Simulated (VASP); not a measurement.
The system is TiSe.

```
Se Ti
1.0
     4.17836    0.00000    0.00000
     0.00000    4.17836    0.00000
     0.00000    0.00000    5.98442
Se Ti
2 2
Direct
  0.00000 0.50000 0.76056
  0.50000 0.00000 0.23944
  0.00000 0.00000 0.00000
  0.50000 0.50000 0.00000
```

The cell comes from a database or a generator and needn't be the stable form of this composition.

```yaml
Program: VASP 6.6.1
Task: single point
Functional: PBEsol
Potentials_or_basis: VASP PAW PBE potentials, release 64 (Se, Ti_sv)
Cutoff: 520 eV
k_mesh: 7 × 7 × 5
Occupations: fermi-dirac, width 0.05 eV
Spin: no spin polarisation
```

On this cell: pressure -2.7 GPa; largest force 0.316 eV/Å; band gap on the k mesh none (metal or under the smearing width).

The same run follows on a disturbed copy (atoms moved at random, drawn with an rms of 0.05 Å):

```xyz
4
Lattice="4.1784 0.0000 0.0000 0.0000 4.1784 0.0000 0.0000 0.0000 5.9844" Properties=species:S:1:pos:R:3 pbc="T T T"
Se    0.0125    2.1057    4.5540
Se    2.0589   -0.0198    1.4180
Ti   -0.0068   -0.0008    0.0231
Ti    2.0926    2.1017    0.0341
```

Q: What changes?

A: The energy (extrapolated to zero smearing) moves by +3.6 meV/atom; pressure -2.3 GPa; largest force 0.538 eV/Å; band gap on the k mesh none (metal or under the smearing width).

Forces on the atoms (eV/Å):
```
Se  -0.079 -0.125  0.517
Se   0.216  0.285  0.066
Ti  -0.145  0.145 -0.252
Ti   0.008 -0.305 -0.332
```

Stress tensor (GPa, compression positive):
```
-2.81 -0.02  0.63
-0.02 -2.44  0.87
 0.63  0.87 -1.79
```

Caveats: the PAW data sets were made with another functional, which shifts forces and pressure a little; this functional lacks dispersion, which binds the layers, so the pressure and a relaxed spacing across them are unreliable (some runs).

Timing: of two timed runs behind this (PBEsol single point; inputs of 4 atoms), the shorter took 34 s of wall time and the longer 2.3 min, on one MPI rank of Intel Xeon 6975P-C (Granite Rapids). Launch command: `mpirun -np 1 vasp_std > vasp.out`. The hosts were shared with other jobs.
